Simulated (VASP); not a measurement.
# Sc5Te2Rh (a cell with a defect) in VASP: notebook, part 2 of 2

VASP 6.6.1. Earlier steps stand in the parts before.

**5. Molecular dynamics, PBE**

INCAR reads:

```
SYSTEM = Sc5Te2Rh
ALGO = Fast
ANDERSEN_PROB = 0.0
EDIFF = 1E-5
ENCUT = 520
GGA = PE
IBRION = 0
ISIF = 2
ISMEAR = -1
ISYM = 0
LASPH = .True.
LCHARG = .False.
LREAL = .False.
LWAVE = .False.
MDALGO = 1
NBANDS = 51
NELM = 100
NELMIN = 4
NSW = 20
POTIM = 1.0
PREC = Accurate
RANDOM_SEED = 52809 0 0
SIGMA = 0.1
TEBEG = 100.0
TEEND = 100.0
```

KPOINTS reads:

```
k-points
0
Gamma
  2 2 4
  0 0 0
```

POSCAR reads:

```
Sc5Te2Rh
1.0
    3.9712830000      6.7347650000     -0.0596670000
   -3.7497560000      6.6068670000     -0.0428390000
   -0.0083680000     -0.0294290000      3.8794160000
Sc Rh Te
5 1 2
Direct
    0.2359760000      0.7808460000      0.9894630000
    0.7481360000      0.0082950000      0.9750860000
    0.0096700000      0.2275950000      0.9938060000
    0.3779300000      0.0279620000      0.4909260000
    0.0229910000      0.5964550000      0.4928030000
    0.9978850000      0.0055740000      0.4838090000
    0.3093550000      0.3346120000      0.0094530000
    0.6793140000      0.6781470000      0.9927150000
```

Potentials or basis: VASP PAW PBE potentials, release 64 (Sc_sv, Rh_pv, Te).

Run with:

```bash
cat potpaw_PBE.64/Sc_sv/POTCAR potpaw_PBE.64/Rh_pv/POTCAR potpaw_PBE.64/Te/POTCAR > POTCAR
mpirun -np 1 vasp_std > vasp.out
```

OUTCAR:

```text
SYSTEM = Sc5Te2Rh
   EDIFF = 1E-5
   ENCUT = 520
   GGA = PE
   IBRION = 0
   ISIF = 2
   ISMEAR = -1
   ISYM = 0
   LASPH = .True.
   LREAL = .False.
   NELM = 100
   NELMIN = 4
   NSW = 20
   POTIM = 1.0
   PREC = Accurate
   TEBEG = 100.0

 ion  position               nearest neighbor table
   1  0.236  0.781  0.989-   6 2.63   6 2.65   3 2.94   7 3.15   8 3.15   4 3.24   5 3.26   4 3.27
                             2 3.31   5 3.32
   2  0.748  0.008  0.975-   6 2.74   6 2.75   8 2.82   7 3.08   3 3.22   1 3.31   5 3.35   4 3.37
                             5 3.43
   3  0.010  0.228  0.994-   6 2.59   6 2.62   7 2.84   1 2.94   8 3.09   4 3.14   4 3.19   2 3.22

   4  0.378  0.028  0.491-   7 2.83   7 2.91   6 3.06   3 3.14   8 3.18   8 3.18   3 3.19   1 3.24
                             1 3.27   2 3.37
   5  0.023  0.596  0.493-   7 2.84   7 2.92   6 3.02   8 3.09   8 3.14   1 3.26   1 3.32   2 3.35
                             2 3.43
   6  0.998  0.006  0.484-   3 2.59   3 2.62   1 2.63   1 2.65   2 2.74   2 2.75   5 3.02   4 3.06

   7  0.309  0.335  0.009-   4 2.83   3 2.84   5 2.84   4 2.91   5 2.92   2 3.08   1 3.15
   8  0.679  0.678  0.993-   2 2.82   3 3.09   5 3.09   5 3.14   1 3.15   4 3.18   4 3.18

IMPORTANT INFORMATION: All symmetrisations will be switched off!
NOSYMM: (Re-)initialisation of all symmetry stuff for point group C_1.

----------------------------------------------------------------------------------------

                                     Primitive cell

  volume of cell :     199.7443

[... 148 lines left out ...]
  external PRESSURE =      20.2165866 kB  Pullay stress =       0.0000000 kB
[... 133 lines left out ...]
  ENERGY OF THE ELECTRON-ION-THERMOSTAT SYSTEM (eV)
  ---------------------------------------------------
% ion-electron   TOTEN  =       -50.323470  see above
  kinetic energy EKIN   =         0.098931
  kin. lattice  EKIN_LAT=         0.000000  (temperature  109.34 K)
  nose potential ES     =         0.000000
  nose kinetic   EPS    =         0.000000
  ---------------------------------------------------
  total energy   ETOTAL =       -50.224539 eV

[... ionic steps 4 to 17 ...]

--------------------------------------- Ionic step       18  -------------------------------------------

 number of electron      81.9999999 magnetization

------------------------ aborting loop because EDIFF is reached ----------------------------------------
[... 99 lines left out ...]
--------------------------------------- Ionic step       20  -------------------------------------------

 number of electron      81.9999999 magnetization

 Free energy of the ion-electron system (eV)
  ---------------------------------------------------
  ext. energy  EPLUGINS =         0.00000000
  ---------------------------------------------------
  free energy    TOTEN  =       -50.53101327 eV

  energy without entropy =      -50.27449058  energy(sigma->0) =      -50.40275192

 E-fermi :   5.4807     XC(G=0):  -9.8748

 val. band max:        5.4411255987   @ k =   0.5000   0.5000   0.0000
 cond. band min:       5.4850642101   @ k =   0.0000   0.5000   0.5000
 fundamental gap:      0.0439386114
 Fermi energy:         5.4806908695

 k-point     1 :       0.0000    0.0000    0.0000
  band No.  band energies     occupation
      1     -44.4166      2.00000
      2     -44.3417      2.00000
      3     -44.2738      2.00000
      4     -44.2259      2.00000
      5     -44.0143      2.00000
      6     -40.8714      2.00000
[... 678 lines left out ...]
  ENERGY OF THE ELECTRON-ION-THERMOSTAT SYSTEM (eV)
  ---------------------------------------------------
% ion-electron   TOTEN  =       -50.531013  see above
  kinetic energy EKIN   =         0.306199
  kin. lattice  EKIN_LAT=         0.000000  (temperature  338.41 K)
  nose potential ES     =         0.000000
  nose kinetic   EPS    =         0.000000
  ---------------------------------------------------
  total energy   ETOTAL =       -50.224815 eV
```

OSZICAR:

```text
N       E                     dE             d eps       ncg     rms          rms(c)
DAV:   1     0.157566752082E+04    0.15757E+04   -0.37065E+04  1304   0.162E+03
DAV:   2     0.130883318809E+03   -0.14448E+04   -0.14221E+04  1648   0.707E+02
[... 129 lines left out ...]
       N       E                     dE             d eps       ncg     rms          rms(c)
DAV:   1    -0.505309325855E+02   -0.15866E-01   -0.19298E-03  2098   0.251E+00    0.458E-03
RMM:   2    -0.505310021370E+02   -0.69551E-04   -0.69796E-04  1422   0.182E-01    0.444E-03
RMM:   3    -0.505310115188E+02   -0.93818E-05   -0.84820E-05  1110   0.562E-02    0.501E-03
RMM:   4    -0.505310132680E+02   -0.17492E-05   -0.17649E-05   775   0.474E-02
     20 T=   338. E= -.50224815E+02 F= -.50531013E+02 E0= -.50402752E+02  EK= 0.30620E+00 SP= 0.00E+00 SK= 0.00E+00
```

CONTCAR:

```text
Sc5Te2Rh
   1.00000000000000
     3.9712830000000001    6.7347650000000003   -0.0596670000000000
    -3.7497560000000001    6.6068670000000003   -0.0428390000000000
    -0.0083680000000000   -0.0294290000000000    3.8794160000000000
  Sc              Rh              Te
     5     1     2
Direct
     0.2367292784793174    0.7720234523666101    0.9875181162970954
     0.7429425898087277    0.0157749648811151    0.9690406251307389
     0.0013361925181030    0.2404496734149244    0.9905923491059426
     0.3811839841210193    0.0263747375992238    0.5001605986705505
     0.0193603288993671    0.6016614839723299    0.4962732915320380
     1.0007089878166184    0.0018612863683718    0.4861165218187645
     0.3143427762645475    0.3316244764237956    0.0104177267138938
     0.6766819781241386    0.6787976680603418    0.9893604932683480

  0.27574629E-02 -0.28564609E-02 -0.26375662E-03
 -0.25182506E-02  0.24971580E-02 -0.75621479E-03
 -0.64395377E-02  0.10040750E-02 -0.78247448E-03
  0.23960758E-02 -0.67973114E-03  0.19417189E-02
 -0.40736570E-02 -0.83137120E-04  0.68048523E-03
  0.20980635E-02 -0.76725673E-03  0.49898819E-03
  0.17920120E-02  0.17454280E-02 -0.23900785E-04
 -0.70850221E-03 -0.10850483E-02 -0.66733693E-03

           1
   1.00000000000000
  0.10000000E+01  0.00000000E+00  0.00000000E+00  0.00000000E+00
  0.23687484E+00  0.77144240E+00  0.98744595E+00
  0.74280071E+00  0.16296705E-01  0.96884927E+00
  0.58240194E-03  0.24136913E+00  0.99038921E+00
  0.38144353E+00  0.26009510E-01  0.50066108E+00
  0.18832141E-01  0.60218808E+00  0.49644639E+00
  0.92272888E-03  0.15278486E-02  0.48624475E+00
[... 16 lines left out ...]
  0.00000000E+00  0.00000000E+00  0.00000000E+00
  0.00000000E+00  0.00000000E+00  0.00000000E+00
```

Run time: 12 min. Hardware: 1 thread of AMD EPYC 9R45 (Zen 5), shared host; peak memory 0.48 GiB.

The path:
| step | potential energy change (eV) | largest force (eV/Å) | pressure (GPa) | volume (Å³) | temperature (K) |
| --- | --- | --- | --- | --- | --- |
| 1 | 0.0000 | 1.5407 | 2.02 | 199.74 | 101 |
| 2 | -0.0031 | 1.5435 | 1.99 | 199.74 | 105 |
| 3 | -0.0075 | 1.5434 | 1.96 | 199.74 | 109 |
| 4 | -0.0130 | 1.5418 | 1.93 | 199.74 | 115 |
| 5 | -0.0197 | 1.5375 | 1.89 | 199.74 | 123 |
| 6 | -0.0275 | 1.5319 | 1.85 | 199.74 | 131 |
| 7 | -0.0363 | 1.5238 | 1.80 | 199.74 | 141 |
| 8 | -0.0461 | 1.5139 | 1.76 | 199.74 | 152 |
| 9 | -0.0569 | 1.5020 | 1.71 | 199.74 | 164 |
| 10 | -0.0685 | 1.4877 | 1.65 | 199.74 | 177 |
| 11 | -0.0809 | 1.4721 | 1.60 | 199.74 | 190 |
| 12 | -0.0940 | 1.4541 | 1.54 | 199.74 | 205 |
| 13 | -0.1077 | 1.4343 | 1.48 | 199.74 | 220 |
| 14 | -0.1220 | 1.4127 | 1.42 | 199.74 | 236 |
| 15 | -0.1368 | 1.3893 | 1.35 | 199.74 | 252 |
| 16 | -0.1520 | 1.3642 | 1.28 | 199.74 | 269 |
| 17 | -0.1675 | 1.3375 | 1.22 | 199.74 | 286 |
| 18 | -0.1832 | 1.3093 | 1.15 | 199.74 | 303 |
| 19 | -0.1991 | 1.2795 | 1.08 | 199.74 | 321 |
| 20 | -0.2150 | 1.2483 | 1.01 | 199.74 | 338 |

Caveat: the k mesh is coarse (spacing up to 0.48 Å⁻¹), so the values aren't converged.
